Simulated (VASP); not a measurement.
Here is a VASP 6.6.1 calculation.

File POSCAR:

```
SnIr3
1.0
    5.3888861800      0.0000000000      0.0000000000
    0.0000000000      5.3888861800      0.0000000000
    0.0000000000      0.0000000000      5.3888861800
Sn Ir
2 6
Direct
    0.0000000000      0.0000000000      0.0000000000
    0.5000000000      0.5000000000      0.5000000000
    0.2500000000      0.0000000000      0.5000000000
    0.5000000000      0.7500000000      0.0000000000
    0.7500000000      0.0000000000      0.5000000000
    0.5000000000      0.2500000000      0.0000000000
    0.0000000000      0.5000000000      0.7500000000
    0.0000000000      0.5000000000      0.2500000000
```

Contents of INCAR.step1:

```
SYSTEM = SnIr3
PREC = Accurate ; ENCUT = 520
ISMEAR = -5 ; SIGMA = 0.0109
LREAL = .FALSE. ; LASPH = .TRUE.
NELM = 100 ; LMAXMIX = 4
GGA = PE ; ALGO = Normal
EDIFF = 1E-4 ; LWAVE = .TRUE.
LCHARG = .FALSE.
```

Contents of INCAR.step2:

```
SYSTEM = SnIr3
PREC = Accurate ; ENCUT = 520
EDIFF = 1E-6 ; ISMEAR = 0
SIGMA = 0.0109 ; LREAL = .FALSE.
LASPH = .TRUE. ; NELM = 100
ALGO = Normal ; ISIF = 2
LWAVE = .FALSE. ; LCHARG = .FALSE.
LMAXMIX = 4 ; METAGGA = R2SCAN
LMIXTAU = .TRUE. ; LORBIT = 11
ISTART = 1
```

File KPOINTS:

```
regular mesh
0
G
  5 5 5
  0 0 0
```

Potentials or basis: VASP PAW PBE potentials, release 64 (Sn_d, Ir).

Command:

```console
$ cat potpaw_PBE.64/Sn_d/POTCAR potpaw_PBE.64/Ir/POTCAR > POTCAR
$ cp INCAR.step1 INCAR
$ mpirun -np 1 vasp_std > vasp.out
$ cp INCAR.step2 INCAR
$ mpirun -np 1 vasp_std > vasp.out
```

Problem. Estimate the pressure.

Solution. -29.1 GPa.

Problem. Predict the band gap on the k mesh.

Solution. None (metal or under the smearing width).

Caveat: the pressure on the cell as given is tens of GPa; the PAW data sets were made with another functional, which shifts forces and pressure a little. Spin-orbit coupling is left out, which matters for the levels of Ir.

The r2SCAN single point behind this (8 atoms in its input) took 3.6 min of wall time on one MPI rank of Intel Xeon Platinum 8488C (Sapphire Rapids). The host was shared with other jobs, which can slow a run.
